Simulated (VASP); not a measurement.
# SbCl₂F: screened Coulomb integrals of an active space by constrained RPA

SbCl₂F, molecule in box, 4 atoms in the cell. PBE, constrained RPA for the effective Coulomb interaction; PAW potentials F_GW, Sb_d_GW, Cl_GW (PBE set).

Room added around the molecule (Å): 8; Target states: HOMO-1 to LUMO+1; Empty bands asked for: 343; Cutoff of the response function (eV): 80.

## Input

INCAR.step1:
```
SYSTEM = SbCl2F
ENCUT = 490 ; PREC = Accurate
ISMEAR = -1 ; SIGMA = 0.02
LASPH = .True. ; EDIFF = 1E-7
GGA = PE ; ALGO = Normal
NELM = 150 ; LWAVE = .True.
LCHARG = .False.
```

INCAR.step2, as INCAR.step1 but for:
```
- NELM = 150
+ NELM = 40
+ NELMIN = 12
+ NBANDS = 361
+ LOPTICS = .True.
```

INCAR.step3:
```
SYSTEM = SbCl2F
ENCUT    = 490            ! plane-wave cutoff, eV
PREC     = Accurate       ! precision mode
ISMEAR   = -1             ! smearing method
SIGMA    = 0.02           ! smearing width, eV
LASPH    = .TRUE.         ! aspherical terms in the spheres
GGA      = PE             ! functional
ALGO     = CRPA           ! electronic algorithm
NBANDS   = 364            ! bands
ENCUTGW  = 80             ! cutoff of the response function
PRECFOCK = Fast         
LOCALIZED_BASIS= BLOCH        
LWAVE    = .FALSE.        ! write WAVECAR
LCHARG   = .FALSE.        ! write CHGCAR
NCRPA_BANDS= 17 18 19 20  
NTARGET_STATES= 17 18 19 20   
```

KPOINTS:
```
k-points
0
Gamma
  1 1 1
```

POSCAR:
```
SbCl2F
1.0
   10.9500000000      0.0000000000      0.0000000000
    0.0000000000      9.6500000000      0.0000000000
    0.0000000000      0.0000000000     10.8100000000
F Sb Cl
1 1 2
Direct
    0.3650867600      0.4447927400      0.6299722500
    0.4805479400      0.5751761700      0.5698612400
    0.6349132400      0.4145336800      0.5334690000
    0.4020730600      0.5854663200      0.3700277500
```

Commands (each step's output is kept before the next begins):
```
cat potpaw_PBE.64/F_GW/POTCAR potpaw_PBE.64/Sb_d_GW/POTCAR potpaw_PBE.64/Cl_GW/POTCAR > POTCAR
cp INCAR.step1 INCAR
mpirun -np 4 vasp_std > vasp.out
cp INCAR.step2 INCAR
mpirun -np 4 vasp_std > vasp.out
cp INCAR.step3 INCAR
mpirun -np 4 vasp_std > vasp.out
```

## Result

- Screened Coulomb integral, mean over all pairs of target states (eV): 6.00
- Bare Coulomb integral, mean over all pairs (eV): 7.19
- Screened exchange between different states, mean (eV): 0.32
- Bare exchange between different states, mean (eV): 0.55

Target levels:

| Band | Energy (eV) | Occupation |
|---|---|---|
| 17 | -7.35 | 1.00 |
| 18 | -7.04 | 1.00 |
| 19 | -2.10 | 0.00 |
| 20 | -1.90 | 0.00 |

Screened density-density integrals (eV):

| Band | 17 | 18 | 19 | 20 |
|---|---|---|---|---|
| 17 | 7.10 | 6.03 | 5.48 | 5.57 |
| 18 | 6.03 | 6.42 | 5.92 | 6.01 |
| 19 | 5.48 | 5.92 | 6.38 | 5.88 |
| 20 | 5.57 | 6.01 | 5.88 | 6.37 |

Screened exchange integrals (eV):

| Band | 17 | 18 | 19 | 20 |
|---|---|---|---|---|
| 17 | 7.10 | 0.40 | 0.16 | 0.13 |
| 18 | 0.40 | 6.42 | 0.39 | 0.53 |
| 19 | 0.16 | 0.39 | 6.38 | 0.29 |
| 20 | 0.13 | 0.53 | 0.29 | 6.37 |

Bare density-density integrals (eV):

| Band | 17 | 18 | 19 | 20 |
|---|---|---|---|---|
| 17 | 9.49 | 7.38 | 6.13 | 6.30 |
| 18 | 7.38 | 7.78 | 6.99 | 7.12 |
| 19 | 6.13 | 6.99 | 7.83 | 7.12 |
| 20 | 6.30 | 7.12 | 7.12 | 7.80 |

VASP 6.6.1 took 170 s on 4 cores (Intel Xeon Platinum 8259CL @ 2.50GHz (Skylake/Cascade Lake)), a shared host.
